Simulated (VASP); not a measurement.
# Rb3Hg (Pm-3m) in VASP: a series of runs

One crystal, Rb3Hg, is run at these levels: PBEsol; tasks: single point, relaxation of cell and atoms.

Everything below comes from runs of VASP 6.6.1. Logs are shortened: lines on timing, memory, paths and dates and some standing lists are left out, and cuts for length are marked.

### 1 The structure

The structure is cubic, space group Pm-3m (No. 221). The conventional cell has a = 6.085 Å, b = 6.085 Å, c = 6.085 Å, α = 90.00°, β = 90.00°, γ = 90.00°. Hg (site symmetry m-3m) has 12 Rb at 4.30 Å as nearest neighbours. Rb (site symmetry 4/mmm) is surrounded by 4 Hg at 4.30 Å and 8 Rb at 4.30 Å.

The cell was built by a generator and needn't be a form met in nature.

### 2 Single point, PBEsol

File INCAR:

```
SYSTEM = Rb3Hg
  PREC = Accurate
  ENCUT = 520
  EDIFF = 1E-7
  ISMEAR = -1
  SIGMA = 0.05
  LREAL = .False.
  LASPH = .True.
  NELM = 100
  ALGO = Normal
  ISIF = 2
  LWAVE = .False.
  LCHARG = .False.
  GGA = PS
  NBANDS = 28
```

File KPOINTS:

```
regular mesh
0
Gamma
  4 4 4
  0 0 0
```

File POSCAR:

```
Rb3Hg
1.0
    6.0847213113      0.0000000000      0.0000000000
    0.0000000000      6.0847213113      0.0000000000
    0.0000000000      0.0000000000      6.0847213113
Hg Rb
1 3
Direct
    0.0000000000      0.0000000000      0.0000000000
    0.0000000000      0.5000000000      0.5000000000
    0.5000000000      0.0000000000      0.5000000000
    0.5000000000      0.5000000000      0.0000000000
```

Potentials or basis: VASP PAW PBE potentials, release 64 (Hg, Rb_sv).

Launch:

```sh
cat potpaw_PBE.64/Hg/POTCAR potpaw_PBE.64/Rb_sv/POTCAR > POTCAR
mpirun -np 1 vasp_std > vasp.out
```

OUTCAR:

```text
SYSTEM = Rb3Hg
   PREC = Accurate
   ENCUT = 520
   EDIFF = 1E-7
   ISMEAR = -1
   LREAL = .False.
   LASPH = .True.
   NELM = 100
   ISIF = 2
   GGA = PS

 ion  position               nearest neighbor table
   1  0.000  0.000  0.000-   2 4.30   3 4.30   4 4.30   2 4.30   3 4.30   2 4.30   4 4.30   2 4.30
                             3 4.30   4 4.30   3 4.30   4 4.30
   2  0.000  0.500  0.500-   1 4.30   3 4.30   4 4.30   1 4.30   4 4.30   1 4.30   3 4.30   1 4.30
                             3 4.30   4 4.30   4 4.30   3 4.30
   3  0.500  0.000  0.500-   1 4.30   2 4.30   4 4.30   1 4.30   4 4.30   2 4.30   4 4.30   4 4.30
                             1 4.30   2 4.30   1 4.30   2 4.30
   4  0.500  0.500  0.000-   1 4.30   2 4.30   3 4.30   2 4.30   3 4.30   1 4.30   3 4.30   3 4.30
                             1 4.30   2 4.30   2 4.30   1 4.30

  LATTYP: Found a simple cubic cell.
 ALAT       =     6.0847213113

  Lattice vectors:

 A1 = (   6.0847213113,   0.0000000000,   0.0000000000)
 A2 = (   0.0000000000,   6.0847213113,   0.0000000000)
 A3 = (   0.0000000000,   0.0000000000,   6.0847213113)

Analysis of symmetry for initial positions (statically):
=====================================================================
 Subroutine PRICEL returns:
 Original cell was already a primitive cell.

 Routine SETGRP: Setting up the symmetry group for a
 simple cubic supercell.

 Subroutine GETGRP returns: Found 48 space group operations
 (whereof 48 operations were pure point group operations)
 out of a pool of 48 trial point group operations.

The static configuration has the point symmetry O_h .

Analysis of symmetry for dynamics (positions and initial velocities):
=====================================================================
 Subroutine PRICEL returns:
 Original cell was already a primitive cell.

 Routine SETGRP: Setting up the symmetry group for a
 simple cubic supercell.

 Subroutine GETGRP returns: Found 48 space group operations
 (whereof 48 operations were pure point group operations)
 out of a pool of 48 trial point group operations.

The dynamic configuration has the point symmetry O_h .

 Subroutine INISYM returns: Found 48 space group operations
 (whereof 48 operations are pure point group operations),
 and found     1 'primitive' translations

[... 81 lines left out ...]
   ENCUT  =  520.0 eV  38.22 Ry    6.18 a.u.  11.31 11.31 11.31*2*pi/ulx,y,z
   NELM   =    100;   NELMIN=  2; NELMDL= -5     # of ELM steps
   EDIFF  = 0.1E-06   stopping-criterion for ELM
   LREAL  =      F    real-space projection
   EDIFFG = 0.1E-05   stopping-criterion for IOM
   NSW    =      0    number of steps for IOM
   IBRION =     -1    ionic relax: 0-MD 1-quasi-New 2-CG
   NFREE  =      0    steps in history (QN), initial steepest desc. (CG)
   ISIF   =      2    stress and relaxation
   ISYM   =      2    0-nonsym 1-usesym 2-fastsym
   POTIM  = 0.5000    time-step for ionic-motion
   TEBEG  =    0.0;   TEEND  =   0.0 temperature during run
   PSTRESS=    0.0 pullay stress
   NELECT =      39.0000    total number of electrons
   NUPDOWN=      -1.0000    fix difference up-down
   EMIN   =  10.00;   EMAX   =-10.00  energy-range for DOS
   EFERMI =   0.00;   METHOD = LEGACY
   ISMEAR =    -1;   SIGMA  =   0.05  broadening in eV -4-tet -1-fermi 0-gaus
   EFERMI_NEDOS =   21; number of points for ismear=-14 and -15
   IALGO  =     38    algorithm
   IMIX   =      4    mixing-type and parameters
     AMIX     =   0.40;   BMIX     =  1.00
     AMIX_MAG =   1.60;   BMIX_MAG =  1.00
  volume/ion in A,a.u.               =      56.32       380.07
  Fermi-wavevector in a.u.,A,eV,Ry     =   0.912408  1.724201 11.326688  0.832488
  Thomas-Fermi vector in A             =   2.036800
   LORBIT       =      0    0 simple, 1 ext, 2 COOP (PROOUT), +10 PAW based schemes
   GGA     = PS    functional components
   LHFCALC =     F    Hartree Fock is set to
   AEXX    =    0.0000 exact exchange contribution
   IVDW    =     0    specifies the selected vdW correction
   LEPSILON=     F    determine dielectric tensor
   LRPA    =     F    only Hartree local field effects (RPA)
 non-spin polarized calculation
  energy-cutoff  :      520.00
  volume of cell :      225.28
 maximum number of plane-waves:      6090
 NGX is ok and might be reduce to    48
   NGX = 23   NGY = 23   NGZ = 23

 number of electron      39.0000006 magnetization

 Free energy of the ion-electron system (eV)
  ---------------------------------------------------
  ext. energy  EPLUGINS =         0.00000000
  ---------------------------------------------------
  free energy    TOTEN  =        -3.65542319 eV

  energy without entropy =       -3.61879555  energy(sigma->0) =       -3.63710937

 E-fermi :   0.7957     XC(G=0):  -6.8727

 val. band max:        0.7619273710   @ k =   0.5000   0.2500   0.0000
 cond. band min:       0.7987053819   @ k =   0.2500   0.2500   0.0000
 fundamental gap:      0.0367780110
 Fermi energy:         0.7957255905

 k-point     1 :       0.0000    0.0000    0.0000
  band No.  band energies     occupation
      1     -27.9183      2.00000
      2     -27.8844      2.00000
      3     -27.8844      2.00000
      4     -12.1793      2.00000
      5     -12.1793      2.00000
      6     -12.1793      2.00000
[... 299 lines left out ...]
     27       4.7909      0.00000
     28       4.7909      0.00000

------------------------ aborting loop because EDIFF is reached ----------------------------------------

  FORCE on cell =-STRESS in cart. coord.  units (eV):
  Direction    XX          YY          ZZ          XY          YZ          ZX
  --------------------------------------------------------------------------------------
  -------------------------------------------------------------------------------------
  Total       -0.0472542     -0.0472542     -0.0472542     -0.0000000     -0.0000000      0.0000000
  in kB       -0.3360695     -0.3360695     -0.3360695     -0.0000000     -0.0000000      0.0000000
  external PRESSURE =      -0.3360695 kB  Pullay stress =       0.0000000 kB

 VOLUME and BASIS-vectors are now :
 -----------------------------------------------------------------------------
  energy-cutoff  :      520.00
  volume of cell :      225.28
      direct lattice vectors                 reciprocal lattice vectors
     6.084721311  0.000000000  0.000000000     0.164346064  0.000000000  0.000000000
     0.000000000  6.084721311  0.000000000     0.000000000  0.164346064  0.000000000
     0.000000000  0.000000000  6.084721311     0.000000000  0.000000000  0.164346064

 POSITION                                       TOTAL-FORCE (eV/Angst)
 -----------------------------------------------------------------------------------
      0.00000      0.00000      0.00000         0.000000      0.000000      0.000000
      0.00000      3.04236      3.04236         0.000000      0.000000      0.000000
      3.04236      0.00000      3.04236         0.000000      0.000000      0.000000
      3.04236      3.04236      0.00000         0.000000      0.000000      0.000000
 -----------------------------------------------------------------------------------
    total drift:                                0.000000     -0.000000     -0.000000

  FREE ENERGIE OF THE ION-ELECTRON SYSTEM (eV)
  ---------------------------------------------------
  free  energy   TOTEN  =        -3.6554231922 eV

  energy  without entropy=       -3.6187955521  energy(sigma->0) =       -3.63710937
```

Wall time 33 s (1 thread of Intel Xeon 6975P-C (Granite Rapids), shared host); peak memory 0.33 GiB.

Results:

```
Free energy            : -3.6554 eV
Pressure               : 0.0 GPa
Band gap on the k mesh : none (metal or under the smearing width)
```

Caveat: the PAW data sets were made with another functional, which shifts forces and pressure a little.

[end of part 1 of 2]
